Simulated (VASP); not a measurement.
**BeI2 (space group Ibam): computed properties**

The numbers are results of PBEsol GGA, VASP's PBE PAW potentials (set 64) (plane waves; VASP), not measurements.

| Property | Value |
|---|---|
| space group | Ibam (72) |
| cell | a = 6.2442 Å, b = 11.5245 Å, c = 6.0035 Å, α = β = γ = 90.00° |
| volume per atom | 36.00 Å^3/atom |
| band gap (over mesh and band path) | 3.91 eV |
| smallest direct gap (over mesh and band path) | 4.21 eV |
| band-edge character without spin-orbit coupling | indirect, Σ0-Γ at 0.14 to G0-X at 0.43 |
| band gap with spin-orbit coupling | 3.66 eV |
| density | 4.04 g/cm³ |
| optical Γ-point spectrum | 26, 62, 70, 71, 74, 76, 104, 119, 139, 363, 365, 393, 451, 458, 503 cm⁻¹ |

BeI2 is taken in the orthorhombic space group Ibam (No. 72), Pearson symbol oI12. Cell: a = 6.2442 Å, b = 11.5245 Å, c = 6.0035 Å, α = 90.00°, β = 90.00°, γ = 90.00°. Be on 4a sees 4 I at 2.410 Å (tetrahedral). I on 8j sees 2 Be at 2.410 Å (bent). (Neighbours: up to the widest gap in distance over summed covalent radii, below 1.35, at either atom; cation-cation and far metal-metal contacts left out.)
(The calculation used a cell of 6 atoms; values per cell refer to that cell.)

Without a dispersion term in the relaxation, distances and binding between the weakly bound layers, chains or molecules are unreliable, and so is what depends on them. Unless said otherwise, spin-orbit coupling is left out, though it shifts the bands of the heavy elements here.

The structure comes from a computed database's BeI2 entry (Ibam), a phase known from measurement. It was relaxed first. Symmetry was kept, so distortions that lower it aren't found.
